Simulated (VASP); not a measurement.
VASP ran on this input.

POSCAR:
```
TiAl
1
    2.8866000000     0.0000000000     0.0000000000
    0.0000000000     2.8866000000     0.0000000000
    0.0000000000     0.0000000000     4.1514000000
Ti Al
1 1
Direct
  0.0415713989   0.0173214162   0.0000000000
  0.5000000000   0.5000000000   0.5000000000
```

File KPOINTS:
```
Automatic mesh
0
Gamma
10 10 7
0 0 0
```

**INCAR**
```
SYSTEM = TiAl
PREC = Accurate
ENCUT = 400
EDIFF = 1E-6
NELM = 100
ALGO = Normal
LREAL = .FALSE.
LASPH = .TRUE.
ISMEAR = 1
SIGMA = 0.1
GGA = PE
LMAXMIX = 4
LWAVE = .FALSE.
LCHARG = .FALSE.
ISIF = 2
IBRION = 2
NSW = 40
EDIFFG = 0.01
```

POTCAR, in this order: Ti_sv Al (PBE.64 set). Program: vasp_std.

Problem. One choice in this input is risky. Which, and does it do harm here?

Solution. The risk: EDIFFG is positive. Here it does no harm: the run (PBE GGA, plane waves, VASP's PBE PAW potentials (set 64)) converges to the same energy and pressure as with the safe setting.
### OSZICAR
```
       N       E                     dE             d eps       ncg     rms          rms(c)
DAV:   1     0.706114038022E+02    0.70611E+02   -0.61430E+03  4576   0.116E+03
DAV:   2    -0.822410930103E+01   -0.78836E+02   -0.76384E+02  4651   0.297E+02
DAV:   3    -0.138108885885E+02   -0.55868E+01   -0.53797E+01  7473   0.725E+01
DAV:   4    -0.139942924861E+02   -0.18340E+00   -0.18203E+00  5696   0.121E+01
DAV:   5    -0.140035661803E+02   -0.92737E-02   -0.92640E-02  6922   0.242E+00    0.922E+00
DAV:   6    -0.125363902357E+02    0.14672E+01   -0.14569E+01  5626   0.393E+01    0.360E+00
DAV:   7    -0.123311370938E+02    0.20525E+00   -0.16141E+00  5343   0.131E+01    0.177E+00
DAV:   8    -0.123165710011E+02    0.14566E-01   -0.20923E-01  5315   0.490E+00    0.621E-01
DAV:   9    -0.123112095806E+02    0.53614E-02   -0.27338E-02  5216   0.213E+00    0.231E-01
DAV:  10    -0.123115997331E+02   -0.39015E-03   -0.19157E-03  6889   0.525E-01    0.580E-02
DAV:  11    -0.123115274430E+02    0.72290E-04   -0.26028E-04  5076   0.203E-01    0.321E-02
DAV:  12    -0.123115314037E+02   -0.39607E-05   -0.21671E-05  6419   0.575E-02    0.718E-03
DAV:  13    -0.123115313704E+02    0.33248E-07   -0.10895E-06  4021   0.956E-03
   1 F= -.12311531E+02 E0= -.12310717E+02  d E =-.123115E+02
       N       E                     dE             d eps       ncg     rms          rms(c)
DAV:   1    -0.123151235050E+02   -0.35921E-02   -0.20344E+00  6279   0.409E+01    0.258E-01
DAV:   2    -0.123292177096E+02   -0.14094E-01   -0.14877E-01  4591   0.463E+00    0.112E-01
DAV:   3    -0.123294407156E+02   -0.22301E-03   -0.22054E-03  6069   0.524E-01    0.669E-02
DAV:   4    -0.123294651862E+02   -0.24471E-04   -0.10092E-04  5321   0.127E-01    0.456E-03
DAV:   5    -0.123294655424E+02   -0.35617E-06   -0.53711E-06  5825   0.314E-02
   2 F= -.12329466E+02 E0= -.12328642E+02  d E =-.179342E-01
       N       E                     dE             d eps       ncg     rms          rms(c)
DAV:   1    -0.122930114971E+02    0.36454E-01   -0.69597E+00  6266   0.749E+01    0.482E-01
DAV:   2    -0.123415779527E+02   -0.48566E-01   -0.51140E-01  4579   0.862E+00    0.207E-01
DAV:   3    -0.123423631722E+02   -0.78522E-03   -0.77684E-03  6149   0.974E-01    0.125E-01
DAV:   4    -0.123424496848E+02   -0.86513E-04   -0.34474E-04  5225   0.224E-01    0.947E-03
DAV:   5    -0.123424507112E+02   -0.10264E-05   -0.20280E-05  6051   0.592E-02    0.491E-03
DAV:   6    -0.123424507331E+02   -0.21854E-07   -0.15643E-06  4414   0.162E-02
   3 F= -.12342451E+02 E0= -.12341631E+02  d E =-.309194E-01
```

The compound is TiAl in the L1_0 structure. In the starting cell atoms are displaced from their ideal sites. The electron count is odd and the run is not spin-polarised, which forces a metal.
